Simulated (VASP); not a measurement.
# CsKLiScI6 (F-43m) in VASP: settings compared, part 2 of 2

VASP 6.6.1. The steps go on from the part before.

## (3) Single point, HSE06

Input file POSCAR:

```
CsKLiScI6
1.0
    0.0000000000      5.6308554149      5.6308554149
    5.6308554149      0.0000000000      5.6308554149
    5.6308554149      5.6308554149      0.0000000000
K Cs Li Sc I
1 1 1 1 6
Direct
    0.7500000000      0.7500000000      0.7500000000
    0.2500000000      0.2500000000      0.2500000000
    0.0000000000      0.0000000000      0.0000000000
    0.5000000000      0.5000000000      0.5000000000
    0.2499383951      0.7500616049      0.7500616049
    0.2499383951      0.2499383951      0.7500616049
    0.7500616049      0.7500616049      0.2499383951
    0.7500616049      0.2499383951      0.2499383951
    0.2499383951      0.7500616049      0.2499383951
    0.7500616049      0.2499383951      0.7500616049
```

Input file INCAR.step1:

```
ALGO = Normal
EDIFF = 1E-5
ENCUT = 520
GGA = PE
ISIF = 2
ISMEAR = 0
LASPH = T
LCHARG = F
LREAL = F
LUSENCCL = F
LWAVE = T
NBANDS = 48
NELM = 80
PREC = Accurate
SIGMA = 0.01
```

Input file INCAR.step2:

```
ALGO = Normal
EDIFF = 1E-6
ENCUT = 520
GGA = PE
HFSCREEN = 0.2079
ISIF = 2
ISMEAR = 0
ISTART = 1
LASPH = T
LCHARG = F
LHFCALC = T
LREAL = F
LUSENCCL = F
LWAVE = F
NBANDS = 48
NELM = 80
PREC = Accurate
PRECFOCK = Fast
SIGMA = 0.01
```

Input file KPOINTS:

```
k-points
0
Gamma
  2 2 2
```

Potentials or basis: VASP PAW PBE potentials, release 64 (K_sv, Cs_sv, Li_sv, Sc_sv, I).

Started as:

```console
$ cat potpaw_PBE.64/K_sv/POTCAR potpaw_PBE.64/Cs_sv/POTCAR potpaw_PBE.64/Li_sv/POTCAR potpaw_PBE.64/Sc_sv/POTCAR potpaw_PBE.64/I/POTCAR > POTCAR
$ cp INCAR.step1 INCAR
$ mpirun -np 1 vasp_std > vasp.out
$ cp INCAR.step2 INCAR
$ mpirun -np 1 vasp_std > vasp.out
```

OUTCAR:

```text
EDIFF = 1E-6
   ENCUT = 520
   GGA = PE
   HFSCREEN = 0.2079
   ISIF = 2
   ISMEAR = 0
   ISTART = 1
   LASPH = T
   LHFCALC = T
   LREAL = F
   NELM = 80
   PREC = Accurate
   PRECFOCK = Fast

 ion  position               nearest neighbor table
   1  0.750  0.750  0.750-
   2  0.250  0.250  0.250-
   3  0.000  0.000  0.000-   5 2.81   6 2.81   7 2.81   8 2.81   9 2.81  10 2.81
   4  0.500  0.500  0.500-   5 2.82   6 2.82   7 2.82   8 2.82   9 2.82  10 2.82
   5  0.250  0.750  0.750-   3 2.81   4 2.82
   6  0.250  0.250  0.750-   3 2.81   4 2.82
   7  0.750  0.750  0.250-   3 2.81   4 2.82
   8  0.750  0.250  0.250-   3 2.81   4 2.82
   9  0.250  0.750  0.250-   3 2.81   4 2.82
  10  0.750  0.250  0.750-   3 2.81   4 2.82

  LATTYP: Found a face centered cubic cell.
 ALAT       =    11.2617108298

  Lattice vectors:

 A1 = (   0.0000000000,   5.6308554149,   5.6308554149)
 A2 = (   5.6308554149,   0.0000000000,   5.6308554149)
 A3 = (   5.6308554149,   5.6308554149,   0.0000000000)

Analysis of symmetry for initial positions (statically):
=====================================================================
 Subroutine PRICEL returns:
 Original cell was already a primitive cell.

 Routine SETGRP: Setting up the symmetry group for a
 face centered cubic supercell.

 Subroutine GETGRP returns: Found 24 space group operations
 (whereof 24 operations were pure point group operations)
 out of a pool of 48 trial point group operations.

The static configuration has the point symmetry T_d .

Analysis of symmetry for dynamics (positions and initial velocities):
=====================================================================
 Subroutine PRICEL returns:
 Original cell was already a primitive cell.

 Routine SETGRP: Setting up the symmetry group for a
 face centered cubic supercell.

 Subroutine GETGRP returns: Found 24 space group operations
 (whereof 24 operations were pure point group operations)
 out of a pool of 48 trial point group operations.

The dynamic configuration has the point symmetry T_d .

 Subroutine INISYM returns: Found 24 space group operations
 (whereof 24 operations are pure point group operations),
 and found     1 'primitive' translations

----------------------------------------------------------------------------------------

                                     Primitive cell

  volume of cell :     357.0698

  direct lattice vectors                    reciprocal lattice vectors
     0.000000000  5.630855415  5.630855415    -0.088796455  0.088796455  0.088796455
     5.630855415  0.000000000  5.630855415     0.088796455 -0.088796455  0.088796455
     5.630855415  5.630855415  0.000000000     0.088796455  0.088796455 -0.088796455
[... 58 lines left out ...]
  0.500000  0.000000  0.000000      4.000000
  0.500000  0.500000  0.000000      3.000000
   k-points           NKPTS =      3   k-points in BZ     NKDIM =      8   number of bands    NBANDS=     48
   number of dos      NEDOS =    301   number of ions     NIONS =     10
   total plane-waves  NPLWV = 216000
   dimension x,y,z NGX =    60 NGY =   60 NGZ =   60
   dimension x,y,z NGXF=   120 NGYF=  120 NGZF=  120
   ions per type =               1   1   1   1   6
   NGX,Y,Z   is equivalent  to a cutoff of  12.53, 12.53, 12.53 a.u.
   NGXF,Y,Z  is equivalent  to a cutoff of  25.05, 25.05, 25.05 a.u.
 SYSTEM =  unknown system
   PREC   = accura    normal or accurate (medium, high low for compatibility)
   ISTART =      1    job   : 0-new  1-cont  2-samecut
   ICHARG =      0    charge: 1-file 2-atom 10-const
   ISPIN  =      1    spin polarized calculation?
   LNONCOLLINEAR =      F non collinear calculations
   LSORBIT =      F    spin-orbit coupling
   LASPH  =      T    aspherical Exc in radial PAW
   ENCUT  =  520.0 eV  38.22 Ry    6.18 a.u.  14.81 14.81 14.81*2*pi/ulx,y,z
   NELM   =     80;   NELMIN=  2; NELMDL=  0     # of ELM steps
   EDIFF  = 0.1E-05   stopping-criterion for ELM
   LREAL  =      F    real-space projection
   EDIFFG = 0.1E-04   stopping-criterion for IOM
   NSW    =      0    number of steps for IOM
   IBRION =     -1    ionic relax: 0-MD 1-quasi-New 2-CG
   NFREE  =      0    steps in history (QN), initial steepest desc. (CG)
   ISIF   =      2    stress and relaxation
   ISYM   =      3    0-nonsym 1-usesym 2-fastsym
   POTIM  = 0.5000    time-step for ionic-motion
   TEBEG  =    0.0;   TEEND  =   0.0 temperature during run
   PSTRESS=    0.0 pullay stress
   NELECT =      74.0000    total number of electrons
   NUPDOWN=      -1.0000    fix difference up-down
   EMIN   =  10.00;   EMAX   =-10.00  energy-range for DOS
   EFERMI =   0.00;   METHOD = LEGACY
   ISMEAR =     0;   SIGMA  =   0.01  broadening in eV -4-tet -1-fermi 0-gaus
   EFERMI_NEDOS =   21; number of points for ismear=-14 and -15
   IALGO  =     38    algorithm
   IMIX   =      1    mixing-type and parameters
     AMIX     =   0.40;   BMIX     =  1.00
     AMIX_MAG =   1.60;   BMIX_MAG =  1.00
  volume/ion in A,a.u.               =      35.71       240.96
  Fermi-wavevector in a.u.,A,eV,Ry     =   0.968801  1.830768 12.770081  0.938574
  Thomas-Fermi vector in A             =   2.098800
   LORBIT       =      0    0 simple, 1 ext, 2 COOP (PROOUT), +10 PAW based schemes
   GGA     = PE    functional components
   LHFCALC =     T    Hartree Fock is set to
   PRECFOCK=fast      Normal, Fast or Accurate (Low or Medium for compatibility)
   ENCUT4O =  -1.0   cutoff for four orbital integrals eV
   NKREDX  =     1    reduce k-point grid by
   NKREDY  =     1    reduce k-point grid by
   NKREDZ  =     1    reduce k-point grid by
   AEXX    =    0.2500 exact exchange contribution
   HFSCREEN=    0.2079 screening length (either q_TF or 0.3 A-1)
   HFSCREENC=   0.2079 screening length for correlation (either q_TF or 0.3 A-1)
   ENCUTFOCK=  -1.0 apply spherical cutoff to Coloumb kernel
   IVDW    =     0    specifies the selected vdW correction
   LEPSILON=     F    determine dielectric tensor
   LRPA    =     F    only Hartree local field effects (RPA)
 non-spin polarized calculation
 Gauss-broadening in eV      SIGMA  =   0.01
  energy-cutoff  :      520.00
  volume of cell :      357.07
 maximum number of plane-waves:      9640
 NGX is ok and might be reduce to    60
  NGX = 32; NGY = 32; NGZ = 32

 number of electron      74.0000011 magnetization

 Free energy of the ion-electron system (eV)
  ---------------------------------------------------
  ext. energy  EPLUGINS =         0.00000000
  ---------------------------------------------------
  free energy    TOTEN  =       -38.09435530 eV

  energy without entropy =      -38.09435530  energy(sigma->0) =      -38.09435530

 E-fermi :   1.9395     XC(G=0):  -6.8972

 val. band max:        1.8059256801   @ k =   0.0000   0.0000   0.0000
 cond. band min:       4.9345235922   @ k =   0.0000   0.0000   0.0000
 fundamental gap:      3.1285979121
 Fermi energy:         1.9394818012

 k-point     1 :       0.0000    0.0000    0.0000
  band No.  band energies     occupation
      1     -51.9140      2.00000
      2     -47.0766      2.00000
      3     -30.4054      2.00000
      4     -28.9528      2.00000
      5     -28.9528      2.00000
      6     -28.9528      2.00000
[... 142 lines left out ...]
     47       8.8744      0.00000
     48       8.8744      0.00000

------------------------ aborting loop because EDIFF is reached ----------------------------------------

  FORCE on cell =-STRESS in cart. coord.  units (eV):
  Direction    XX          YY          ZZ          XY          YZ          ZX
  --------------------------------------------------------------------------------------
  -------------------------------------------------------------------------------------
  Total        6.4291290      6.4291290      6.4291290     -0.0000000      0.0000000      0.0000000
  in kB       28.8475939     28.8475939     28.8475939     -0.0000000      0.0000000      0.0000000
  external PRESSURE =      28.8475939 kB  Pullay stress =       0.0000000 kB

 VOLUME and BASIS-vectors are now :
 -----------------------------------------------------------------------------
  energy-cutoff  :      520.00
  volume of cell :      357.07
      direct lattice vectors                 reciprocal lattice vectors
     0.000000000  5.630855415  5.630855415    -0.088796455  0.088796455  0.088796455
     5.630855415  0.000000000  5.630855415     0.088796455 -0.088796455  0.088796455
     5.630855415  5.630855415  0.000000000     0.088796455  0.088796455 -0.088796455

 POSITION                                       TOTAL-FORCE (eV/Angst)
 -----------------------------------------------------------------------------------
      8.44628      8.44628      8.44628        -0.000000     -0.000000      0.000000
      2.81543      2.81543      2.81543        -0.000000     -0.000000      0.000000
      0.00000      0.00000      0.00000        -0.000000     -0.000000      0.000000
      5.63086      5.63086      5.63086        -0.000000     -0.000000      0.000000
      8.44698      5.63086      5.63086         0.013030      0.000000      0.000000
      5.63086      5.63086      2.81473         0.000000      0.000000     -0.013030
      5.63086      5.63086      8.44698         0.000000      0.000000      0.013030
      2.81473      5.63086      5.63086        -0.013030      0.000000      0.000000
      5.63086      2.81473      5.63086         0.000000     -0.013030      0.000000
      5.63086      8.44698      5.63086         0.000000      0.013030      0.000000
 -----------------------------------------------------------------------------------
    total drift:                                0.000007     -0.000029     -0.000002

  FREE ENERGIE OF THE ION-ELECTRON SYSTEM (eV)
  ---------------------------------------------------
  free  energy   TOTEN  =       -38.0943552986 eV

  energy  without entropy=      -38.0943552986  energy(sigma->0) =      -38.09435530
```

It took 5.1 min on 1 × NVIDIA H100 80GB with 1 thread of AMD EPYC 7R13 (Zen 3), shared host; peak memory 1.4 GiB.

Results:

```
Free energy            : -38.0944 eV
Largest force          : 0.013 eV/Å
Band gap on the k mesh : 3.13 eV
```

Forces on the atoms (eV/Å):
```
K    0.000  0.000  0.000
Cs   0.000  0.000  0.000
Li   0.000  0.000  0.000
Sc   0.000  0.000  0.000
I    0.013  0.000  0.000
I    0.000  0.000 -0.013
I    0.000  0.000  0.013
I   -0.013  0.000  0.000
I    0.000 -0.013  0.000
I    0.000  0.013  0.000
```

Caveat: the k points lie up to 0.48 Å⁻¹ apart; the cutoff is under 1.25 times the usual one of these potentials, so pressure, stress and relaxed cells hold a basis-set (Pulay) error; the PAW data sets were made with another functional, which shifts forces and pressure a little; spin-orbit coupling is left out, which moves the levels of the heavy elements.
